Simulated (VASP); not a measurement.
VASP ran on this input.

KPOINTS:
```
Automatic mesh
0
Gamma
12 12 12
0 0 0
```

### POSCAR
```
Rh
1
    0.0000000000     1.9380000000     1.9380000000
    1.9380000000     0.0000000000     1.9380000000
    1.9380000000     1.9380000000     0.0000000000
Rh
1
Direct
  0.0000000000   0.0000000000   0.0000000000
```

**INCAR**
```
SYSTEM = Rh
PREC = Accurate
ENCUT = 180
EDIFF = 1E-6
NELM = 100
ALGO = Normal
LREAL = .FALSE.
LASPH = .TRUE.
ISMEAR = 1
SIGMA = 0.1
GGA = PE
LMAXMIX = 4
LWAVE = .FALSE.
LCHARG = .FALSE.
ISIF = 3
IBRION = 2
NSW = 40
EDIFFG = -0.01
```

POTCAR, in this order: Rh_pv (PBE.64 set). Program: vasp_std.

The resulting files:

**standard output**
```
 POSCAR found type information on POSCAR Rh
 POSCAR found :  1 types and       1 ions
 Reading from existing POTCAR
 Reading from existing POTCAR
 LDA part: xc-table for (Slater+PW92), standard interpolation
 POSCAR, INCAR and KPOINTS ok, starting setup
 WAVECAR not read
 entering main loop
       N       E                     dE             d eps       ncg     rms          rms(c)
DAV:   1     0.349259158509E+02    0.34926E+02   -0.57657E+03  1875   0.668E+02
DAV:   2    -0.684836089913E+01   -0.41774E+02   -0.39747E+02  1698   0.194E+02
DAV:   3    -0.713941046827E+01   -0.29105E+00   -0.29037E+00  1839   0.163E+01
DAV:   4    -0.714004885639E+01   -0.63839E-03   -0.63838E-03  1668   0.783E-01
DAV:   5    -0.714005301275E+01   -0.41564E-05   -0.41553E-05  1818   0.533E-02    0.162E+01
DAV:   6    -0.601526958113E+01    0.11248E+01   -0.24959E+00  1650   0.208E+01    0.355E+00
DAV:   7    -0.599745080841E+01    0.17819E-01   -0.62735E-02  1779   0.317E+00    0.122E+00
DAV:   8    -0.599928219015E+01   -0.18314E-02   -0.51971E-03  1686   0.933E-01    0.124E-01
DAV:   9    -0.599903825777E+01    0.24393E-03   -0.57661E-04  1692   0.320E-01    0.225E-02
DAV:  10    -0.599902260497E+01    0.15653E-04   -0.96300E-06  1776   0.386E-02    0.453E-03
DAV:  11    -0.599902184105E+01    0.76392E-06   -0.21976E-07   870   0.568E-03
   1 F= -.59990218E+01 E0= -.59989809E+01  d E =-.599902E+01
 curvature:   0.00 expect dE= 0.000E+00 dE for cont linesearch  0.000E+00
 trial: gam= 0.00000 g(F)=  0.422E-62 g(S)=  0.103E+03 ort = 0.000E+00 (trialstep = 0.100E+01)
 search vector abs. value=  0.103E+03
 bond charge predicted

 -----------------------------------------------------------------------------
|                                                                             |
|     EEEEEEE  RRRRRR   RRRRRR   OOOOOOO  RRRRRR      ###     ###     ###     |
|     E        R     R  R     R  O     O  R     R     ###     ###     ###     |
|     E        R     R  R     R  O     O  R     R     ###     ###     ###     |
|     EEEEE    RRRRRR   RRRRRR   O     O  RRRRRR       #       #       #      |
|     E        R   R    R   R    O     O  R   R                               |
|     E        R    R   R    R   O     O  R    R      ###     ###     ###     |
|     EEEEEEE  R     R  R     R  OOOOOOO  R     R     ###     ###     ###     |
|                                                                             |
|     Orbital orthonormalization failed in the inversion of matrix            |
|     LAPACK: Routine ZPOTRF failed! kpoint: 1 spin: 1                        |
|                                                                             |
|     Possible solutions for this issue are:                                  |
|     - Please check whether the atoms are too close to each other.           |
|     - Decreasing POTIM might help during relaxations or MDs.                |
|     - Deleting CHGCAR or WAVECAR if incompatible with the structure.        |
|     - Try calculating without symmetrizing (ISYM = 0 or ISYM = -1).         |
|                                                                             |
|       ---->  I REFUSE TO CONTINUE WITH THIS SICK JOB ... BYE!!! <----       |
|                                                                             |
 -----------------------------------------------------------------------------
```

### Question
From input and log, find the fault in this run and mend it.

### Answer
The cause: ENCUT is too low for a cell relaxation, so a huge false (Pulay) stress, with a pressure of about -294 GPa at the first step, shrinks the cell far too much in the first trial step. VASP stops with an error: Orbital orthonormalization failed in the inversion of matrix LAPACK: Routine ZPOTRF failed! kpoint: 1 spin: 1 Possible solutions for this issue are: - Please check whether the atoms are too close to each other. - Decreasing POTIM might help during relaxations or MDs. - Deleting CHGCAR or WAVECAR if incompatible with the structure. - Try calculating without symmetrizing (ISYM = 0 or ISYM = -1). ----> I REFUSE TO CONTINUE WITH THIS SICK JOB ... BYE!!! <---- To mend it, set ENCUT = 400.

The mended run (PBE GGA, plane waves, VASP's PBE PAW potentials (set 64)) converges, and its OSZICAR ends with
```
   4 F= -.72636989E+01 E0= -.72638264E+01  d E =-.184181E-01
```

The compound is Rh in the fcc structure. The mended run relaxed the cell, from 14.56 to 13.98 Å^3, keeping the plane-wave basis of the starting cell.
